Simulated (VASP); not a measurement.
A convergence study with VASP on Rb (bcc): a few settings are varied, all else stays as given below, so the limit is that of these other settings. The cell's lengths are 1 % over those of the tabulated start, so it is off equilibrium.

```
Rb
1.0
   -2.85325     2.85325     2.85325
    2.85325    -2.85325     2.85325
    2.85325     2.85325    -2.85325
Rb
1
Cartesian
  0.00000   0.00000   0.00000
```

These are PBE GGA, VASP's PBE PAW potentials (set 64) (plane waves; VASP) values and carry that method's errors. The last row used: 900 eV cut-off, 8×8×8 Γ-centred mesh, first-order Methfessel-Paxton smearing of 0.10 eV, potentials Rb_pv.

Energies of different potentials or hybrids have different zeros.

| setting | E (eV/atom) | pressure (GPa) | plane waves |
|---|---|---|---|
| ENCUT = 300, POTCAR Rb_sv | -0.9286 | -0.08 | 1136 |
| ENCUT = 400, POTCAR Rb_sv | ? | ? | 1721 |
| ENCUT = 520, POTCAR Rb_sv | ? | -0.04 | 2528 |
| ENCUT = 700, POTCAR Rb_sv | -0.9287 | -0.04 | 3945 |
| ENCUT = 900, POTCAR Rb_sv | -0.9287 | -0.04 | 5768 |
| ENCUT = 300, POTCAR Rb_pv | -0.9098 | -0.04 | 1136 |
| ENCUT = 400, POTCAR Rb_pv | -0.9097 | -0.04 | 1721 |
| ENCUT = 520, POTCAR Rb_pv | -0.9097 | -0.04 | 2528 |
| ENCUT = 700, POTCAR Rb_pv | -0.9097 | -0.04 | 3945 |
| ENCUT = 900, POTCAR Rb_pv | -0.9097 | -0.04 | 5768 |

**Question.** Fill in the missing entries.

**Answer.** 
- ENCUT = 400, POTCAR Rb_sv, E (eV/atom): -0.9289
- ENCUT = 400, POTCAR Rb_sv, pressure (GPa): -0.05
- ENCUT = 520, POTCAR Rb_sv, E (eV/atom): -0.9288

Left out are rungs that failed or repeat a setting and relaxations that didn't move; long series are thinned to 24 rows.

The compound is Rb in the bcc structure. The cell was not relaxed at this level.
